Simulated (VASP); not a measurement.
A cell of AlB$_{2}$ (AlB2 type) near equilibrium:

```
AlB2
1.0
    1.50316    -2.60355     0.00000
    1.50316     2.60355     0.00000
    0.00000     0.00000     3.29222
Al B
1 2
Direct
  0.00000   0.00000   0.00000
  0.33333   0.66667   0.50000
  0.66667   0.33333   0.50000
```

Level of theory: PBE GGA, VASP's PBE PAW potentials (set 64) (plane waves; VASP).

| run | ΔE (meV/atom) | σxx | σyy | σzz | largest shear component, with its sign (GPa) | largest force (eV/Å) |
|---|---|---|---|---|---|---|
| as it is | 0.0 | 0.41 | 0.41 | 0.00 | 0.00 | 0.000 |
| after one change | 7.0 | 0.77 | 0.77 | 0.60 | 0.00 | 0.564 |
Stress is in GPa, positive when the cell is compressed.

**Question.** Which change was made?
A. isotropic strain of +3.0 %
B. isotropic strain of -4.0 %
C. isotropic strain of -2.0 %
D. atom 1 (Al) moved by -0.075 Å along z

**Answer.** D, atom 1 (Al) moved by -0.075 Å along z

The compound is AlB2 in the AlB2 type structure. The electron count is odd and the run is not spin-polarised, which forces a metal.
